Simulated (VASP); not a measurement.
Method: PBEsol GGA, VASP's PBE PAW potentials (set 64) (plane waves; VASP 6.6.1).

Input for VASP

File KPOINTS:
```
k-points along high-symmetry lines
7
Line-mode
Reciprocal
  0.000000   0.000000   0.000000 ! GAMMA
  0.500000   0.000000   0.000000 ! X

  0.500000   0.000000   0.000000 ! X
  0.500000   0.500000   0.000000 ! S

  0.500000   0.500000   0.000000 ! S
  0.000000   0.500000   0.000000 ! Y

  0.000000   0.500000   0.000000 ! Y
  0.000000   0.000000   0.000000 ! GAMMA

  0.000000   0.000000   0.000000 ! GAMMA
  0.000000   0.000000   0.500000 ! Z

  0.000000   0.000000   0.500000 ! Z
  0.500000   0.000000   0.500000 ! U

  0.500000   0.000000   0.500000 ! U
  0.500000   0.500000   0.500000 ! R

  0.500000   0.500000   0.500000 ! R
  0.000000   0.500000   0.500000 ! T

  0.000000   0.500000   0.500000 ! T
  0.000000   0.000000   0.500000 ! Z

  0.500000   0.000000   0.000000 ! X
  0.500000   0.000000   0.500000 ! U

  0.000000   0.500000   0.000000 ! Y
  0.000000   0.500000   0.500000 ! T

  0.500000   0.500000   0.000000 ! S
  0.500000   0.500000   0.500000 ! R
```

### POSCAR
```
GeSe
1
   10.7625109134     0.0000000000     0.0000000000
    0.0000000000     3.8799118567     0.0000000000
    0.0000000000     0.0000000000     4.2115919127
Ge Se
4 4
Direct
  0.1210624760   0.2500000000   0.1000404626
  0.8789375240   0.7500000000   0.8999595374
  0.3789375240   0.7500000000   0.6000404626
  0.6210624760   0.2500000000   0.3999595374
  0.8558647660   0.2500000000   0.4956261746
  0.1441352340   0.7500000000   0.5043738254
  0.6441352340   0.7500000000   0.9956261746
  0.3558647660   0.2500000000   0.0043738254
```

INCAR:
```
# general
SYSTEM   =  GeSe
PREC     =  Accurate
ENCUT    =  400   # plane-wave cut-off (eV)
LREAL    =  .False.
LASPH    =  .True.   # aspherical one-centre terms
ICHARG   =  11

# electronic loop
EDIFF    =  1E-7
NELM     =  100   # most electronic steps
ALGO     =  Normal   # blocked Davidson
LMAXMIX  =  4

# smearing
ISMEAR   =  0
SIGMA    =  0.05   # width (eV)

# functional
GGA      =  PS

# output
LWAVE    =  .False.
LCHARG   =  .False.
LORBIT   =  11   # lm-projected
```

POTCAR, in this order: Ge_d Se (PBE.64 set). Program: vasp_std. Read from the step before: CHGCAR.

The resulting files:

**OSZICAR**
```
       N       E                     dE             d eps       ncg     rms          rms(c)
DAV:   1     0.836545187475E+03    0.83655E+03   -0.31870E+04 10224   0.318E+03
DAV:   2     0.124940146361E+03   -0.71161E+03   -0.68501E+03  8064   0.905E+02
DAV:   3    -0.246714846628E+02   -0.14961E+03   -0.14308E+03  9368   0.213E+02
DAV:   4    -0.359777012797E+02   -0.11306E+02   -0.11151E+02  9696   0.657E+01
DAV:   5    -0.362814780588E+02   -0.30378E+00   -0.30286E+00  9384   0.116E+01
DAV:   6    -0.362908642281E+02   -0.93862E-02   -0.93829E-02  9808   0.175E+00
DAV:   7    -0.362911291118E+02   -0.26488E-03   -0.26487E-03  9272   0.295E-01
DAV:   8    -0.362911424909E+02   -0.13379E-04   -0.13378E-04 10488   0.626E-02
DAV:   9    -0.362911430125E+02   -0.52155E-06   -0.52174E-06  9240   0.108E-02
DAV:  10    -0.362911430374E+02   -0.24900E-07   -0.24757E-07  7136   0.217E-03
   1 F= -.36291143E+02 E0= -.36291143E+02  d E =-.341574E-07
```

File OUTCAR:
```
 val. band max:        4.7789750740   @ k =   0.0000   0.0000   0.3333

 cond. band min:       5.0967582636   @ k =   0.0000   0.0000   0.0833



 k-point     1 :       0.0000    0.0000    0.0000
  band No.  band energies     occupation
      1     -19.8413      2.00000
      2     -19.8382      2.00000
      3     -19.8380      2.00000
      4     -19.8362      2.00000
      5     -19.8359      2.00000
      6     -19.8359      2.00000
      7     -19.8345      2.00000
      8     -19.8342      2.00000
      9     -19.8162      2.00000
     10     -19.8150      2.00000
     11     -19.8101      2.00000
     12     -19.8091      2.00000
     13     -19.8090      2.00000
     14     -19.8067      2.00000
     15     -19.7929      2.00000
     16     -19.7918      2.00000
     17     -19.7906      2.00000
     18     -19.7891      2.00000
     19     -19.7880      2.00000
     20     -19.7871      2.00000
     21     -10.0501      2.00000
     22      -9.5954      2.00000
     23      -8.6237      2.00000
     24      -7.8813      2.00000
     25      -3.3701      2.00000
     26      -2.6332      2.00000
     27      -1.2950      2.00000
     28      -0.7950      2.00000
     29      -0.7681      2.00000
     30       0.9188      2.00000
     31       0.9274      2.00000
     32       0.9568      2.00000
     33       1.2753      2.00000
     34       1.5046      2.00000
     35       2.2880      2.00000
     36       2.8505      2.00000
     37       3.1435      2.00000
     38       3.3929      2.00000
     39       3.9031      2.00000
     40       4.3768      2.00000
     41       5.1097      0.00000
     42       7.3935      0.00000
     43       7.4205      0.00000
     44       7.4641      0.00000
     45       7.8169      0.00000
     46       8.3150      0.00000
     47       8.4037      0.00000
     48       9.1485      0.00000

 k-point     2 :       0.0833    0.0000    0.0000
  band No.  band energies     occupation
      1     -19.8412      2.00000
...
```

The density is held fixed in this step, so its total energy and stress have no physical meaning. Without a dispersion term in the relaxation, distances and binding between the weakly bound layers, chains or molecules are unreliable, and so is what depends on them.

The structure comes from a computed database's GeSe entry (Pnma); how it stands against other phases isn't given here. It was relaxed first, which changed the volume by -12 %.
